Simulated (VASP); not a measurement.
Calculation: optB88-vdW, VASP's PBE PAW potentials (set 64) (plane waves; VASP).

VASP input:

File KPOINTS:
```
kpoints
0
Gamma
 4 4 6
0 0 0
```

File POSCAR:
```
PbO2
1
    5.0379327363     0.0000000000     0.0000000000
    0.0000000000     5.0379327363     0.0000000000
    0.0000000000     0.0000000000     3.4630320810
Pb O
2 4
Direct
  0.0000000000   0.0000000000   0.0000000000
  0.5000000000   0.5000000000   0.5000000000
  0.3072990571   0.3072990571   1.0000000000
  0.8072990571   0.1927009429   0.5000000000
  0.1927009429   0.8072990571   0.5000000000
  0.6927009429   0.6927009429   0.0000000000
```

### INCAR
```
# general
SYSTEM   = PbO2
PREC     = Accurate
ENCUT    = 520
LREAL    = .FALSE.   # projection in real space or not
LASPH    = .TRUE.   # aspherical one-centre terms

# electronic loop
EDIFF    = 1E-6
NELM     = 100   # most electronic steps
ALGO     = Normal   # blocked Davidson
LMAXMIX  = 4   # l cut-off of mixed one-centre charges

# smearing
ISMEAR   = 0
SIGMA    = 0.05   # width (eV)

# functional
GGA      = BO
LUSE_VDW = .TRUE.
AGGAC    = 0.0
PARAM1   = 0.1833333333
PARAM2   = 0.22

# ions
IBRION   = 2
NSW      = 60   # most ionic steps
ISIF     = 3
EDIFFG   = -0.02

# output
LWAVE    = .FALSE.
LCHARG   = .FALSE.
```

POTCAR, in this order: Pb_d O (PBE.64 set). Program: vasp_std.

What VASP printed:

### OSZICAR
```
       N       E                     dE             d eps       ncg     rms          rms(c)
DAV:   1     0.705258857250E+03    0.70526E+03   -0.26568E+04  1488   0.202E+03
DAV:   2     0.701044374750E+02   -0.63515E+03   -0.61363E+03  1649   0.550E+02
DAV:   3    -0.216367545237E+02   -0.91741E+02   -0.89544E+02  1932   0.228E+02
DAV:   4    -0.253474373893E+02   -0.37107E+01   -0.36988E+01  1808   0.501E+01
DAV:   5    -0.255053025983E+02   -0.15787E+00   -0.15784E+00  2149   0.948E+00    0.148E+01
DAV:   6    -0.192921647559E+02    0.62131E+01   -0.29926E+01  2294   0.583E+01    0.478E+00
DAV:   7    -0.192781754894E+02    0.13989E-01   -0.19991E+00  1866   0.120E+01    0.274E+00
DAV:   8    -0.192611833312E+02    0.16992E-01   -0.51281E-01  2307   0.692E+00    0.123E+00
DAV:   9    -0.192314249737E+02    0.29758E-01   -0.11964E-01  2431   0.419E+00    0.159E-01
DAV:  10    -0.192329452599E+02   -0.15203E-02   -0.10743E-02  1614   0.593E-01    0.812E-02
DAV:  11    -0.192329650588E+02   -0.19799E-04   -0.23653E-04  2261   0.136E-01    0.383E-02
DAV:  12    -0.192329534192E+02    0.11640E-04   -0.24813E-05  2135   0.442E-02    0.167E-02
DAV:  13    -0.192329496803E+02    0.37389E-05   -0.20996E-05  2157   0.454E-02    0.294E-03
DAV:  14    -0.192329502446E+02   -0.56431E-06   -0.18936E-06  1177   0.129E-02
   1 F= -.19232950E+02 E0= -.19232921E+02  d E =-.192330E+02
```

### OUTCAR
```
------------------------ aborting loop because EDIFF is reached ----------------------------------------
  FORCE on cell =-STRESS in cart. coord.  units (eV):
  Direction    XX          YY          ZZ          XY          YZ          ZX
  --------------------------------------------------------------------------------------
  Total        0.0510194      0.0510194      0.1017579      0.0000000      0.0000000      0.0000000
  in kB        0.9300040      0.9300040      1.8548872      0.0000000      0.0000000      0.0000000
  external PRESSURE =       1.2382984 kB  Pullay stress =       0.0000000 kB
  volume of cell :       87.89
      direct lattice vectors                 reciprocal lattice vectors
     5.037932736  0.000000000  0.000000000     0.198494115  0.000000000  0.000000000
     0.000000000  5.037932736  0.000000000     0.000000000  0.198494115  0.000000000
     0.000000000  0.000000000  3.463032081     0.000000000  0.000000000  0.288764290
 POSITION                                       TOTAL-FORCE (eV/Angst)
 -----------------------------------------------------------------------------------
      0.00000      0.00000      0.00000        -0.000000     -0.000000      0.000000
      2.51897      2.51897      1.73152        -0.000000     -0.000000      0.000000
      1.54815      1.54815      0.00000         0.007127      0.007127      0.000000
      4.06712      0.97081      1.73152         0.007127     -0.007127      0.000000
      0.97081      4.06712      1.73152        -0.007127      0.007127      0.000000
      3.48978      3.48978      0.00000        -0.007127     -0.007127      0.000000
 -----------------------------------------------------------------------------------
    total drift:                               -0.000000     -0.000000     -0.000000
  FREE ENERGIE OF THE ION-ELECTRON SYSTEM (eV)
  ---------------------------------------------------
  free  energy   TOTEN  =       -19.2329502446 eV

  energy  without entropy=      -19.2328921322  energy(sigma->0) =      -19.23292119

 reached required accuracy - stopping structural energy minimisation
```
(Selected blocks of OUTCAR.)

File OUTCAR:
```
 val. band max:        3.5208780562   @ k =   0.0000   0.0000   0.1667

 cond. band min:       3.6844949857   @ k =   0.0000   0.0000   0.0000


 Fermi energy:         3.6075383868

 k-point     1 :       0.0000    0.0000    0.0000
  band No.  band energies     occupation
      1     -14.3145      2.00000
      2     -14.2741      2.00000
      3     -12.6782      2.00000
      4     -12.6782      2.00000
      5     -11.8633      2.00000
      6     -11.6927      2.00000
      7     -11.6598      2.00000
      8     -11.6598      2.00000
      9     -11.5111      2.00000
     10     -11.4145      2.00000
     11     -11.3845      2.00000
     12     -11.3571      2.00000
     13     -11.3571      2.00000
     14      -9.3560      2.00000
     15      -4.3207      2.00000
     16       0.4051      2.00000
     17       0.5011      2.00000
     18       0.5011      2.00000
     19       1.4248      2.00000
     20       1.6424      2.00000
     21       1.9441      2.00000
     22       2.8520      2.00000
     23       2.9736      2.00000
     24       2.9736      2.00000
     25       3.0609      2.00000
     26       3.0609      2.00000
     27       3.6845      0.02951
     28       7.4706      0.00000
     29       9.3344      0.00000
     30       9.3344      0.00000
     31      13.1297      0.00000

 k-point     2 :       0.2500    0.0000    0.0000
  band No.  band energies     occupation
      1     -14.1723      2.00000
      2     -14.1664      2.00000
      3     -13.1268      2.00000
      4     -12.9734      2.00000
      5     -11.6531      2.00000
      6     -11.6527      2.00000
      7     -11.6179      2.00000
      8     -11.5342      2.00000
      9     -11.4883      2.00000
     10     -11.4000      2.00000
     11     -11.3657      2.00000
     12     -11.3652      2.00000
     13     -11.1364      2.00000
     14      -9.5897      2.00000
     15      -3.9257      2.00000
     16      -1.0296      2.00000
     17       0.6124      2.00000
...
```

Unless said otherwise, spin-orbit coupling is left out, though it shifts the bands of the heavy elements here.

The compound is PbO2 in the rutile structure. It was relaxed first, which changed the volume by +5 %. The start is the result of an earlier pass. The printed band edges are the extremes over the points of the 4×4×6 mesh only, so the gap between them is an upper bound: a denser mesh can narrow or close it.
